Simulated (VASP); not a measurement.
Method: PBE GGA, VASP's PBE PAW potentials (set 64) (plane waves; VASP).

VASP input:

### INCAR
```
SYSTEM=Li(211) slab
PREC=Normal; ENCUT=450; LREAL=.FALSE.
LASPH=.TRUE.
EDIFF=1E-6; NELM=100; NELMIN=4
ALGO=Normal
ISMEAR=1; SIGMA=0.1
GGA=PE
LWAVE=.FALSE.; LCHARG=.FALSE.; LORBIT=11
LVHAR=.TRUE.
DIPOL=0.5 0.5 0.5
LDIPOL=.TRUE.; IDIPOL=3
```

File POSCAR:
```
Li(211) slab
1
    2.9696902046     0.0000000000     0.0000000000
    0.0000000000     4.8494829232     0.0000000000
    0.0000000000     0.0000000000    24.5377397260
Li
7
Direct
  0.4533522999   0.5000000000   0.3312561950
  0.8928872239   1.0000000000   0.3836138858
  0.1607952906   0.5000000000   0.4416830429
  0.5000000000   1.0000000000   0.5000000000
  0.8392047094   0.5000000000   0.5583169571
  0.1071127761   1.0000000000   0.6163861142
  0.5466477001   0.5000000000   0.6687438050
```

**KPOINTS**
```
K-points
0
Gamma
  9 6 1
0 0 0
```

POTCAR, in this order: Li_sv (PBE.64 set). Program: vasp_std. Read from the step before: WAVECAR.

What VASP printed:

### OSZICAR
```
       N       E                     dE             d eps       ncg     rms          rms(c)
DAV:   1    -0.123738426036E+02   -0.12374E+02   -0.38130E-05   964   0.268E-02    0.429E-03
DAV:   2    -0.123738389748E+02    0.36288E-05   -0.34375E-05   510   0.160E-02    0.169E-03
DAV:   3    -0.123738389519E+02    0.22884E-07   -0.20142E-06   466   0.652E-03    0.916E-04
DAV:   4    -0.123738390155E+02   -0.63556E-07   -0.15681E-07   280   0.317E-03
   1 F= -.12373839E+02 E0= -.12373122E+02  d E =-.214994E-02
```

### OUTCAR
```
------------------------ aborting loop because EDIFF is reached ----------------------------------------
  FORCE on cell =-STRESS in cart. coord.  units (eV):
  Direction    XX          YY          ZZ          XY          YZ          ZX
  --------------------------------------------------------------------------------------
  Total       -0.9055823     -1.5090944     -1.2172723      0.0000000      0.0000000     -0.0327752
  in kB       -4.1057960     -6.8420438     -5.5189592      0.0000000      0.0000000     -0.1485986
  external PRESSURE =      -5.4889330 kB  Pullay stress =       0.0000000 kB
  volume of cell :      353.38
      direct lattice vectors                 reciprocal lattice vectors
     2.969690205  0.000000000  0.000000000     0.336735461  0.000000000  0.000000000
     0.000000000  4.849482923  0.000000000     0.000000000  0.206207552  0.000000000
     0.000000000  0.000000000 24.537739726     0.000000000  0.000000000  0.040753550
 POSITION                                       TOTAL-FORCE (eV/Angst)
 -----------------------------------------------------------------------------------
      1.34632      2.42474      8.12828         0.011337     -0.000000     -0.019039
      2.65160      0.00000      9.41302        -0.008206     -0.000000      0.024628
      0.47751      2.42474     10.83790        -0.006045     -0.000000      0.009507
      1.48485      0.00000     12.26887         0.000000     -0.000000      0.000000
      2.49218      2.42474     13.69984         0.006045     -0.000000     -0.009507
      0.31809      0.00000     15.12472         0.008206      0.000000     -0.024628
      1.62337      2.42474     16.40946        -0.011337     -0.000000      0.019039
 -----------------------------------------------------------------------------------
    total drift:                                0.000000      0.000000      0.000000
  FREE ENERGIE OF THE ION-ELECTRON SYSTEM (eV)
  ---------------------------------------------------
  free  energy   TOTEN  =       -12.3738390155 eV

  energy  without entropy=      -12.3716890790  energy(sigma->0) =      -12.37312237

 total charge

# of ion       s       p       d       tot
------------------------------------------
    1        2.035   0.029   0.000   2.063
    2        2.032   0.039   0.000   2.071
    3        2.030   0.042   0.000   2.072
    4        2.031   0.040   0.000   2.071
    5        2.030   0.042   0.000   2.072
    6        2.032   0.039   0.000   2.071
    7        2.035   0.029   0.000   2.063
--------------------------------------------------
tot         14.224   0.261   0.000  14.485
```
(Selected blocks of OUTCAR.)

At this cut-off the stress carries a Pulay error, which pulls relaxed volumes low.

The cell is a thin slab with vacuum, built from Li (bcc): (211) face.
